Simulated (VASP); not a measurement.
Calculation: PBEsol GGA, VASP's PBE PAW potentials (set 64) (plane waves; VASP). For the alloy's cell: Numerical set-up: 400 eV cut-off, 7×7×2 Γ-centred mesh, tetrahedra with Blöchl corrections, potentials Cd Se S.

| end member | E (eV/atom) | V (Å³/atom) | gap (eV) |
|---|---|---|---|
| CdS (wurtzite) | -3.4073 | 24.71 | 1.10 |
| CdSe (wurtzite) | -3.0865 | 28.09 | 0.54 |

An ordered cell with a fraction 0.25 of the second end member relaxes to

Space group P3m1 (No. 156); a = b = 4.1686 Å, c = 13.5647 Å, α = β = 90.00°, γ = 120.00°

| atom | site | symmetry | x | y | z |
|---|---|---|---|---|---|
| Cd | 1a | 3m. | 0.0000 | 0.0000 | 0.2418 |
| Cd | 1c | 3m. | 0.6667 | 0.3333 | 0.9972 |
| Cd | 1a | 3m. | 0.0000 | 0.0000 | 0.7528 |
| Cd | 1c | 3m. | 0.6667 | 0.3333 | 0.5086 |
| Se | 1a | 3m. | 0.0000 | 0.0000 | 0.4362 |
| S | 1c | 3m. | 0.6667 | 0.3333 | 0.1837 |
| S | 1a | 3m. | 0.0000 | 0.0000 | 0.9392 |
| S | 1c | 3m. | 0.6667 | 0.3333 | 0.6945 |

Problem. Estimate the mixing energy, the deviation from a linear volume and the gap.

Solution. Its energy is -3.3216 eV/atom, so the mixing energy is 6 meV/atom. The volume of 25.52 Å³/atom lies -0.1 % from the linear mean. The gap is 0.74 eV against a linear mean of 0.96 eV, a bowing parameter of 1.2 eV for this ordering.
